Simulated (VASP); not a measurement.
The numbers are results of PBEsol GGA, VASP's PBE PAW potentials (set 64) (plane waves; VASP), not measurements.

The input files of a VASP run:

KPOINTS:
```
K-points
0
G
8 8 5
0 0 0
```

File POSCAR:
```
BaSi2
4.0416470
  0.9999999020   0.0000000000   0.0000000000
 -0.4999999510   0.8660252773   0.0000000000
  0.0000000000   0.0000000000   1.3017376430
Ba Si
1 2
Cart
  0.0000000000   0.0000000000   0.0000000000
  0.5000004510   0.2886748038   0.7334363426
 -0.0000005000   0.5773504736   0.5683013004
```

### INCAR
```
# general
SYSTEM =BaSi2
PREC   =Accurate
ENCUT  =530   # plane-wave cut-off (eV)
LREAL  =.FALSE.   # projection in real space or not
LASPH  =.TRUE.   # aspherical one-centre terms

# electronic loop
EDIFF  =1E-7   # SCF stop (eV)
NELM   =100
ALGO   =Normal
LMAXMIX=4

# smearing
ISMEAR =1   # Methfessel-Paxton
SIGMA  =0.1

# functional
GGA    =PS

# ions
IBRION =6
NSW    =1
ISIF   =3   # ions, shape and volume
POTIM  =0.015   # step
NFREE  =2

# output
LWAVE  =.FALSE.
LCHARG =.FALSE.
```

POTCAR, in this order: Ba_sv Si (PBE.64 set). Program: vasp_std.

Output

### OUTCAR
```
 ion  position               nearest neighbor table
   1  0.000  0.000  0.000-   2 3.27   3 3.27   3 3.27   2 3.27   2 3.27   3 3.27   2 3.77   3 3.77
                             3 3.77   2 3.77   2 3.77   3 3.77
   2  0.667  0.333  0.563-   3 2.43   3 2.43   3 2.43   1 3.27   1 3.27   1 3.27   1 3.77   1 3.77
                             1 3.77
   3  0.333  0.667  0.437-   2 2.43   2 2.43   2 2.43   1 3.27   1 3.27   1 3.27   1 3.77   1 3.77
                             1 3.77
  LATTYP: Found a hexagonal cell.
 ALAT       =     4.0416466040
 C/A-ratio  =     1.3017377705
 Subroutine PRICEL returns:
 Original cell was already a primitive cell.
 Subroutine GETGRP returns: Found 12 space group operations
The static configuration has the point symmetry D_3d.
The dynamic configuration has the point symmetry D_3d.
 Subroutine INISYM returns: Found 12 space group operations
 Subroutine IBZKPT returns following result:
 Found     40 irreducible k-points:

 Following reciprocal coordinates:
            Coordinates               Weight
  0.000000  0.000000  0.000000      1.000000
  0.125000 -0.000000  0.000000      6.000000
  0.250000 -0.000000  0.000000      6.000000
  0.375000 -0.000000  0.000000      6.000000
  0.500000 -0.000000  0.000000      3.000000
  0.125000  0.125000  0.000000      6.000000
  0.250000  0.125000  0.000000     12.000000
  0.375000  0.125000  0.000000     12.000000
  0.250000  0.250000  0.000000      6.000000
  0.375000  0.250000  0.000000      6.000000
  0.000000  0.000000  0.200000      2.000000
  0.125000 -0.000000  0.200000      6.000000
  0.000000  0.125000  0.200000      6.000000
  0.250000 -0.000000  0.200000      6.000000
  0.000000  0.250000  0.200000      6.000000
  0.375000 -0.000000  0.200000      6.000000
  0.000000  0.375000  0.200000      6.000000
  0.500000 -0.000000  0.200000      6.000000
  0.125000  0.125000  0.200000     12.000000
  0.250000  0.125000  0.200000     12.000000
 -0.125000  0.375000  0.200000     12.000000
  0.375000  0.125000  0.200000     12.000000
 -0.125000  0.500000  0.200000     12.000000
  0.250000  0.250000  0.200000     12.000000
  0.375000  0.250000  0.200000     12.000000
  0.000000  0.000000  0.400000      2.000000
  0.125000 -0.000000  0.400000      6.000000
  0.000000  0.125000  0.400000      6.000000
  0.250000 -0.000000  0.400000      6.000000
  0.000000  0.250000  0.400000      6.000000
  0.375000 -0.000000  0.400000      6.000000
  0.000000  0.375000  0.400000      6.000000
  0.500000 -0.000000  0.400000      6.000000
  0.125000  0.125000  0.400000     12.000000
  0.250000  0.125000  0.400000     12.000000
 -0.125000  0.375000  0.400000     12.000000
  0.375000  0.125000  0.400000     12.000000
 -0.125000  0.500000  0.400000     12.000000
  0.250000  0.250000  0.400000     12.000000
  0.375000  0.250000  0.400000     12.000000
 Subroutine IBZKPT_HF returns following result:
   k-points           NKPTS =     40   k-points in BZ     NKDIM =     40   number of bands    NBANDS=     13
   number of dos      NEDOS =    301   number of ions     NIONS =      3
   total plane-waves  NPLWV =  36000
   dimension x,y,z NGX =    30 NGY =   30 NGZ =   40
   dimension x,y,z NGXF=    60 NGYF=   60 NGZF=   80
   ions per type =               1   2
   PREC   = accura    normal or accurate (medium, high low for compatibility)
   ISTART =      0    job   : 0-new  1-cont  2-samecut
   ICHARG =      2    charge: 1-file 2-atom 10-const
   ISPIN  =      1    spin polarized calculation?
   LNONCOLLINEAR =      F non collinear calculations
   LSORBIT =      F    spin-orbit coupling
   INIWAV =      1    electr: 0-lowe 1-rand  2-diag
...
```

VASP stops with an error: RE_READ_KPOINTS: the new IBZ does not contain all k-points of the original IBZ. ... try setting KBLOWUP=.FALSE. ... as a last resort: switch off symmetry ----> I REFUSE TO CONTINUE WITH THIS SICK JOB ... BYE!!! <----

The structure comes from a computed database's BaSi2 entry (P-3m1); how it stands against other phases isn't given here. It was relaxed first.
